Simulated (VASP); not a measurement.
**A VASP 6.6.1 single-point calculation on Na3Sb**

INCAR

```
NSW = 0
NELM = 73
ISIF = 2
ENCUT = 520
EDIFF = 1E-7
GGA = PS
SIGMA = 0.01
ISMEAR = 0
LCHARG = .FALSE.
IBRION = -1
LASPH = .TRUE.
PREC = Medium
LWAVE = .FALSE.
LREAL = .FALSE.
NBANDS = 21
```

KPOINTS

```
KPOINTS created by Atomic Simulation Environment
0
Gamma
6 6 6
0 0 0
```

POSCAR

```
Na Sb
 1.0000000000000000
     0.0000000000000000    3.7308466765345996    3.7308466765345996
     3.7308466765345996   -0.0000000000000000    3.7308466765345996
     3.7308466765345996    3.7308466765345996   -0.0000000000000000
 Na  Sb
   3   1
Cartesian
  1.8654233382673002  1.8654233382673002  1.8654233382673002
  5.5962700148018998  5.5962700148018989  5.5962700148018989
  3.7308466765346004  3.7308466765346004  3.7308466765346004
 -0.0000000000000000  0.0000000000000000 -0.0000000000000000
```

The recommended PBE PAW datasets give the neutral cell 26 valence electrons.

Command

```
mpirun -np 1 vasp_std
```

OSZICAR

```
N       E                     dE             d eps       ncg     rms          rms(c)
DAV:   1     0.206987079649E+03    0.20699E+03   -0.13283E+04   680   0.126E+03
DAV:   2     0.226584195798E+01   -0.20472E+03   -0.20059E+03   697   0.346E+02
DAV:   3    -0.105716190241E+02   -0.12837E+02   -0.12756E+02   772   0.100E+02
DAV:   4    -0.108628103749E+02   -0.29119E+00   -0.29106E+00   762   0.148E+01
DAV:   5    -0.108716875230E+02   -0.88771E-02   -0.88770E-02   844   0.264E+00    0.273E+00
DAV:   6    -0.104829958683E+02    0.38869E+00   -0.61037E-01   742   0.585E+00    0.136E+00
DAV:   7    -0.104096381982E+02    0.73358E-01   -0.29829E-01   816   0.255E+00    0.670E-01
DAV:   8    -0.104047111770E+02    0.49270E-02   -0.21683E-02   697   0.134E+00    0.118E-01
DAV:   9    -0.104042389419E+02    0.47224E-03   -0.23618E-03   787   0.442E-01    0.352E-02
DAV:  10    -0.104042501382E+02   -0.11196E-04   -0.14253E-04   825   0.865E-02    0.378E-02
DAV:  11    -0.104042493943E+02    0.74389E-06   -0.88154E-06   811   0.203E-02    0.536E-03
DAV:  12    -0.104042477171E+02    0.16772E-05   -0.67160E-06   895   0.321E-02    0.111E-03
DAV:  13    -0.104042477645E+02   -0.47447E-07   -0.22434E-07   639   0.336E-03
   1 F= -.10404248E+02 E0= -.10404248E+02  d E =-.250507E-76
```

Standard output (part)

```
POSCAR found type information on POSCAR NaSb
 POSCAR found :  2 types and       4 ions
 LDA part: xc-table for (Slater+PW92), standard interpolation
 POSCAR, INCAR and KPOINTS ok, starting setup
 WAVECAR not read
 entering main loop
```

From OUTCAR

```
k-points           NKPTS =     16   k-points in BZ     NKDIM =     16   number of bands    NBANDS=     21

   NELECT =      26.0000    total number of electrons

   dimension x,y,z NGX =    30 NGY =   30 NGZ =   30
   dimension x,y,z NGXF=    36 NGYF=   36 NGZF=   36

  energy-cutoff  :      520.00
  volume of cell :      103.86
      direct lattice vectors                 reciprocal lattice vectors
     0.000000000  3.730846677  3.730846677    -0.134017837  0.134017837  0.134017837
     3.730846677  0.000000000  3.730846677     0.134017837 -0.134017837  0.134017837
     3.730846677  3.730846677  0.000000000     0.134017837  0.134017837 -0.134017837

 k-points in reciprocal lattice and weights: KPOINTS created by Atomic Simulation Env
   0.00000000  0.00000000  0.00000000       0.005
   0.16666667  0.00000000  0.00000000       0.037
   0.33333333  0.00000000  0.00000000       0.037
   0.50000000  0.00000000  0.00000000       0.019
   0.16666667  0.16666667  0.00000000       0.028
   0.33333333  0.16666667  0.00000000       0.111
   0.50000000  0.16666667  0.00000000       0.111
  -0.33333333  0.16666667  0.00000000       0.111
   ...

 E-fermi :   2.4399

 k-point     1 :       0.0000    0.0000    0.0000
  band No.  band energies     occupation
      1     -22.2373      2.00000
      2     -22.2373      2.00000
      3     -22.2373      2.00000
      4     -21.3787      2.00000
      5     -21.3784      2.00000
      6     -21.3784      2.00000
      7     -21.3611      2.00000
      8     -21.3607      2.00000
      9     -21.3607      2.00000
     10      -5.8948      2.00000
     11       2.3107      2.00000
     12       2.3108      2.00000
     13       2.3108      2.00000
     14       2.7782      0.00000
     15       6.2167      0.00000
     16       6.2167      0.00000
     17       6.2174      0.00000
     18       7.8903      0.00000
     19       7.8903      0.00000
     20       8.2940      0.00000
     21       8.2942      0.00000

 k-point     2 :       0.1667    0.0000    0.0000
  band No.  band energies     occupation
      1     -22.2374      2.00000
      2     -22.2374      2.00000
      3     -22.2374      2.00000
      4     -21.3775      2.00000
      5     -21.3772      2.00000
      6     -21.3771      2.00000
      7     -21.3627      2.00000
      8     -21.3622      2.00000
      9     -21.3619      2.00000
     10      -5.8005      2.00000
     11       1.1136      2.00000
     12       2.2289      2.00000
     13       2.2289      2.00000
     14       3.8056      0.00000
     15       6.2408      0.00000
     16       6.3463      0.00000
     17       6.3466      0.00000
     18       7.1386      0.00000
     19       7.1386      0.00000
     20       8.0057      0.00000
     21       9.8002      0.00000

 ...

  Total       -0.0142169     -0.0142169     -0.0142169      0.0000000      0.0000000      0.0000000
  in kB       -0.2193118     -0.2193118     -0.2193118      0.0000000      0.0000000      0.0000000
  external PRESSURE =      -0.2193118 kB  Pullay stress =       0.0000000 kB

 POSITION                                       TOTAL-FORCE (eV/Angst)
 -----------------------------------------------------------------------------------
      1.86542      1.86542      1.86542         0.000000      0.000000      0.000000
      5.59627      5.59627      5.59627        -0.000000     -0.000000     -0.000000
      3.73085      3.73085      3.73085         0.000000     -0.000000      0.000000
      0.00000      0.00000      0.00000         0.000000     -0.000000      0.000000
 -----------------------------------------------------------------------------------
    total drift:                                0.000000      0.000000      0.000000

  FREE ENERGIE OF THE ION-ELECTRON SYSTEM (eV)
  ---------------------------------------------------
  free  energy   TOTEN  =       -10.4042477645 eV

  energy  without entropy=      -10.4042477645  energy(sigma->0) =      -10.40424776
```

It converged. Results: gap between bands v and c on the k mesh 0.47 eV; least direct gap on the k mesh 0.47 eV; pressure 0.0 GPa. Band v is the last that the valence electrons fill when counted band by band, and c is the next.

On sound settings PBEsol gives a gap of 0.47 eV on its mesh and a pressure of 0.0 GPa for the intended cell.

The run took about 14 s on one core of a shared host (Intel Xeon Platinum 8488C) and held 0.14 GiB at most.
